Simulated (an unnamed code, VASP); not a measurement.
# SrIrO2 in two plane-wave programs

One calculation is typed for both programs; each brings its own data sets. How far apart do they land? The cell is generated by rule, not measured, and may not be a known phase. The cell is taken from a series of runs on this material, whose earlier steps may have relaxed, scaled, displaced or heated it; both programs get it as it stands.

Method: plane waves, with VASP 6.6.1 beside it; PBEsol, in the unnamed code.

The structure was built from a prototype and need not be the compound's stable phase.

### Step 1. The starting structure

Symmetry: P4/mmm, No. 123, tetragonal system. The conventional cell has a = 4.400 Å, b = 4.400 Å, c = 3.350 Å, α = 90.00°, β = 90.00°, γ = 90.00°. Nearest to Sr lie 8 O at 2.77 Å. Nearest to Ir lie 4 O at 2.20 Å. Nearest to O lie 2 Ir at 2.20 Å and 4 Sr at 2.77 Å. Farther neighbours and most contacts between anions are not listed.

### Step 2. VASP: relaxation of cell and atoms, PBEsol

The relaxed volume is the usual yardstick between codes: in a stiff, nearly cubic crystal its relative difference is about their pressure difference at one cell divided by the bulk modulus.

Lines of VASP's logs that name or quote its potential files are left out.

Contents of INCAR:

```
SYSTEM = SrIrO2
PREC     = Accurate       ! precision mode
ENCUT    = 600            ! plane-wave cutoff, eV
EDIFF    = 1E-6           ! SCF threshold, eV
ISMEAR   = -1             ! smearing method
SIGMA    = 0.02           ! smearing width, eV
LREAL    = .FALSE.        ! projectors in reciprocal space
LASPH    = .TRUE.         ! aspherical terms in the spheres
NELM     = 80             ! most SCF steps
ALGO     = Normal         ! electronic algorithm
ISIF     = 3              ! what is computed and relaxed
LWAVE    = .FALSE.        ! write WAVECAR
LCHARG   = .FALSE.        ! write CHGCAR
GGA      = PS             ! functional
IBRION   = 2              ! ionic algorithm
NSW      = 100            ! ionic steps
EDIFFG   = -0.01          ! ionic threshold
```

Contents of POSCAR:

```
SrIrO2
1.0
    4.4000000000      0.0000000000      0.0000000000
    0.0000000000      4.4000000000      0.0000000000
    0.0000000000      0.0000000000      3.3500000000
Sr Ir O
1 1 2
Direct
    0.5000000000      0.5000000000      0.5000000000
    0.0000000000      0.0000000000      0.0000000000
    0.5000000000      0.0000000000      0.0000000000
    0.0000000000      0.5000000000      0.0000000000
```

Contents of KPOINTS:

```
regular mesh
0
G
  6 6 6
  0 0 0
```

PAW data sets: Sr_sv, Ir and O (PBE family, release 64).

Launch:

```
$ mpirun -np 1 vasp_std > vasp.out
```

Numbers of over 12 decimals in the logs are rounded to 6 here.

Log:

```text
[banner, memory and clock lines left out]
POSCAR found type information on POSCAR SrIrO
 POSCAR found :  3 types and       4 ions
|                                                                             |
|                                                                             |
|     You enforced a specific xc type in the INCAR file but a different       |
|     [... a line on the potential file left out ...]
|     I HOPE YOU KNOW WHAT YOU ARE DOING!                                     |
|                                                                             |

 LDA part: xc-table for (Slater+PW92), standard interpolation
 POSCAR, INCAR and KPOINTS ok, starting setup
 FFT: planning ... GRIDC
 FFT: planning ... GRID_SOFT
 FFT: planning ... GRID
 WAVECAR not read
 entering main loop
N       E                     dE             d eps       ncg     rms          rms(c)
DAV:   1     0.293346228944E+03    0.29335E+03   -0.16480E+04  1520   0.171E+03
DAV:   2     0.562757794900E+01   -0.28772E+03   -0.27659E+03  1552   0.424E+02
DAV:   3    -0.297188615355E+02   -0.35346E+02   -0.33717E+02  2508   0.129E+02
DAV:   4    -0.310954983196E+02   -0.13766E+01   -0.13659E+01  1995   0.229E+01
DAV:   5    -0.311461072568E+02   -0.50609E-01   -0.50468E-01  2310   0.428E+00    0.215E+01
DAV:   6    -0.281778808283E+02    0.29682E+01   -0.42443E+01  2076   0.467E+01    0.197E+01
DAV:   7    -0.268631539476E+02    0.13147E+01   -0.12710E+01  2301   0.314E+01    0.797E+00
DAV:   8    -0.267682646325E+02    0.94889E-01   -0.10906E+00  2311   0.984E+00    0.260E+00
DAV:   9    -0.267445077665E+02    0.23757E-01   -0.69588E-02  2066   0.284E+00    0.101E+00
DAV:  10    -0.267410879389E+02    0.34198E-02   -0.21795E-02  2313   0.127E+00    0.313E-01
DAV:  11    -0.267410170723E+02    0.70867E-04   -0.80602E-04  1790   0.249E-01    0.127E-01
DAV:  12    -0.267410319726E+02   -0.14900E-04   -0.75888E-05  2309   0.808E-02    0.179E-02
DAV:  13    -0.267410310995E+02    0.87304E-06   -0.11757E-05  1740   0.238E-02    0.620E-03
DAV:  14    -0.267410310310E+02    0.68551E-07   -0.12780E-06  1026   0.107E-02
   1 F= -.26741031E+02 E0= -.26737684E+02  d E =-.267410E+02
[... from here on, the cycles between the ionic steps are left out ...]
   2 F= -.26850438E+02 E0= -.26848713E+02  d E =-.109407E+00
   3 F= -.28015895E+02 E0= -.28013575E+02  d E =-.127486E+01
   4 F= -.28017390E+02 E0= -.28015121E+02  d E =-.127636E+01
   5 F= -.28017198E+02 E0= -.28014971E+02  d E =-.127617E+01
   6 F= -.28029904E+02 E0= -.28027676E+02  d E =-.127060E-01
   7 F= -.28060532E+02 E0= -.28058484E+02  d E =-.433341E-01
   8 F= -.28093302E+02 E0= -.28091974E+02  d E =-.761043E-01
   9 F= -.28097939E+02 E0= -.28096472E+02  d E =-.807410E-01
  10 F= -.28099595E+02 E0= -.28098138E+02  d E =-.823972E-01
  11 F= -.28091761E+02 E0= -.28090404E+02  d E =0.783465E-02
       N       E                     dE             d eps       ncg     rms          rms(c)
DAV:   1    -0.281464403297E+02   -0.54679E-01   -0.12830E+00  1637   0.116E+01    0.200E+00
DAV:   2    -0.281057358565E+02    0.40704E-01   -0.12455E-01  1761   0.311E+00    0.893E-01
DAV:   3    -0.281005937511E+02    0.51421E-02   -0.10667E-02  1866   0.860E-01    0.472E-01
DAV:   4    -0.281000653563E+02    0.52839E-03   -0.61957E-03  2390   0.442E-01    0.307E-01
DAV:   5    -0.281001036413E+02   -0.38285E-04   -0.33208E-04  1801   0.133E-01    0.201E-01
DAV:   6    -0.281002145609E+02   -0.11092E-03   -0.12574E-04  2098   0.960E-02    0.401E-02
DAV:   7    -0.281002192091E+02   -0.46482E-05   -0.41026E-05  2541   0.545E-02    0.105E-02
DAV:   8    -0.281002204582E+02   -0.12491E-05   -0.28970E-06  1465   0.173E-02    0.407E-03
DAV:   9    -0.281002205853E+02   -0.12711E-06   -0.25433E-07   880   0.493E-03
  12 F= -.28100221E+02 E0= -.28098751E+02  d E =-.625304E-03
[... lines that VASP prints between these steps are left out, but for these:]
 ZBRENT: interpolating
 ZBRENT: interpolating
 ZBRENT: accuracy reached
 ZBRENT: increasing intervall
 ZBRENT: bracketing found
 ZBRENT: interpolating
 ZBRENT: interpolating
 reached required accuracy - stopping structural energy minimisation
```

Parts of OUTCAR (step 2):

```text
 ion  position               nearest neighbor table
   1  0.500  0.500  0.500-   3 2.77   4 2.77   3 2.77   4 2.77   3 2.77   3 2.77   4 2.77   4 2.77
                             2 3.53   2 3.53   2 3.53   2 3.53   2 3.53   2 3.53   2 3.53   2 3.53
   2  0.000  0.000  0.000-   3 2.20   4 2.20   4 2.20   3 2.20   1 3.53   1 3.53   1 3.53   1 3.53
                             1 3.53   1 3.53   1 3.53   1 3.53
   3  0.500  0.000  0.000-   2 2.20   2 2.20   1 2.77   1 2.77   1 2.77   1 2.77
   4  0.000  0.500  0.000-   2 2.20   2 2.20   1 2.77   1 2.77   1 2.77   1 2.77

----------------------------------------------------------------------------------------

  volume of cell :      64.8560

  direct lattice vectors                    reciprocal lattice vectors
     4.400000000  0.000000000  0.000000000     0.227272727  0.000000000  0.000000000
     0.000000000  4.400000000  0.000000000     0.000000000  0.227272727  0.000000000
     0.000000000  0.000000000  3.350000000     0.000000000  0.000000000  0.298507463

 Following reciprocal coordinates:
            Coordinates               Weight
  0.000000  0.000000  0.000000      1.000000
  0.166667  0.000000  0.000000      4.000000
  0.333333  0.000000  0.000000      4.000000
  0.500000  0.000000  0.000000      2.000000
  0.166667  0.166667  0.000000      4.000000
  0.333333  0.166667  0.000000      8.000000
  0.500000  0.166667  0.000000      4.000000
  0.333333  0.333333  0.000000      4.000000
  0.500000  0.333333  0.000000      4.000000
  0.500000  0.500000  0.000000      1.000000
  0.000000  0.000000  0.166667      2.000000
  0.166667  0.000000  0.166667      8.000000
  0.333333  0.000000  0.166667      8.000000
  0.500000  0.000000  0.166667      4.000000
  0.166667  0.166667  0.166667      8.000000
  0.333333  0.166667  0.166667     16.000000
[...]
11       0.7402      2.00000
     12       0.8851      2.00000
     13       2.7915      2.00000
     14       3.1753      2.00000
     15       5.3410      1.99994
     16       5.8202      0.00000
     17       6.8550      0.00000
     18       8.7109      0.00000
     19      10.3064      0.00000

 k-point    15 :       0.1667    0.1667    0.1667
  band No.  band energies     occupation
      1     -29.1514      2.00000
      2     -14.6592      2.00000
      3     -14.0185      2.00000
      4     -11.2818      2.00000
      5     -11.1253      2.00000
      6     -10.9079      2.00000
      7      -1.1648      2.00000
      8      -1.1050      2.00000
      9      -0.1175      2.00000
     10       0.4022      2.00000
     11       0.6383      2.00000
     12       1.6909      2.00000
     13       2.5076      2.00000
     14       3.8603      2.00000
     15       3.8954      2.00000
     16       4.1237      2.00000
     17       7.3434      0.00000
     18       8.6801      0.00000
     19       9.7634      0.00000

 k-point    16 :       0.3333    0.1667    0.1667
  band No.  band energies     occupation
      1     -29.1411      2.00000
      2     -14.5281      2.00000
      3     -13.9123      2.00000
      4     -11.2782      2.00000
      5     -11.0442      2.00000
      6     -10.8814      2.00000
      7      -2.7485      2.00000
      8      -1.1805      2.00000
      9      -0.8131      2.00000
     10      -0.0263      2.00000
     11       0.4461      2.00000
     12       1.6081      2.00000
     13       2.5706      2.00000
     14       3.9754      2.00000
     15       4.8744      2.00000
     16       5.2434      2.00000
     17       8.1194      0.00000
     18       9.1574      0.00000
     19      10.4326      0.00000

 k-point    17 :       0.5000    0.1667    0.1667
  band No.  band energies     occupation
      1     -29.1359      2.00000
      2     -14.5214      2.00000
      3     -13.7820      2.00000
      4     -11.2570      2.00000
      5     -10.9571      2.00000
      6     -10.9307      2.00000
      7      -3.4755      2.00000
      8      -1.2441      2.00000
      9      -0.9995      2.00000
     10      -0.2313      2.00000
     11       0.4341      2.00000
     12       1.4905      2.00000
     13       2.6214      2.00000
     14       3.9841      2.00000
     15       5.4090      1.99815
     16       5.8269      0.00000
     17       8.2840      0.00000
     18       9.1249      0.00000
     19      10.1931      0.00000

 [... further k-points ...]

------------------------ aborting loop because EDIFF is reached ----------------------------------------

  FORCE on cell =-STRESS in cart. coord.  units (eV):
  Direction    XX          YY          ZZ          XY          YZ          ZX
  --------------------------------------------------------------------------------------
  augment    54.52362    54.52362    60.72797    -0.00000     0.00000     0.00000
  -------------------------------------------------------------------------------------
  Total       -0.0041785     -0.0041785      0.0213158      0.0000000     -0.0000000      0.0000000
  in kB       -0.1188754     -0.1188754      0.6064143      0.0000000     -0.0000000      0.0000000
  external PRESSURE =       0.1228878 kB  Pullay stress =       0.0000000 kB

 VOLUME and BASIS-vectors are now :
 -----------------------------------------------------------------------------
  energy-cutoff  :      600.00
  volume of cell :       56.32
      direct lattice vectors                 reciprocal lattice vectors
     3.955331466  0.000000000  0.000000000     0.252823312  0.000000000  0.000000000
     0.000000000  3.955331466 -0.000000000     0.000000000  0.252823312 -0.000000000
     0.000000000  0.000000000  3.599791283     0.000000000  0.000000000  0.277793883

 POSITION                                       TOTAL-FORCE (eV/Angst)
 -----------------------------------------------------------------------------------
      1.97767      1.97767      1.79990         0.000000      0.000000      0.000000
      0.00000      0.00000     -0.00000         0.000000      0.000000      0.000000
      1.97767      0.00000     -0.00000         0.000000      0.000000      0.000000
      0.00000      1.97767     -0.00000         0.000000     -0.000000      0.000000
 -----------------------------------------------------------------------------------
    total drift:                                0.000000      0.000000     -0.000000

  FREE ENERGIE OF THE ION-ELECTRON SYSTEM (eV)
  ---------------------------------------------------
  free  energy   TOTEN  =       -28.1002205853 eV

  energy  without entropy=      -28.0972810063  energy(sigma->0) =      -28.09875080

 reached required accuracy - stopping structural energy minimisation

[... 7 further parts left out ...]
```

This run has no spin polarisation, so a moment on Ir, if there is one, isn't seen. Its electron count is odd, so without a moment it is a metal by construction.

[end of part 1 of 2]

[Lines on the potential files, build, host, timing and source positions are cut from VASP's logs without a mark.]

[Logs are printed without paths, hosts, clocks, repeated set-up lines and the standing remarks that a program may print on its own settings, such as how far it seeks lower states.]

[Hosts, paths, dates, database ids (printed as entryN), source tags and the programs' standing remarks are cut or masked in the printed files.]

[VASP runs that did not converge can be left out without a line of their own.]
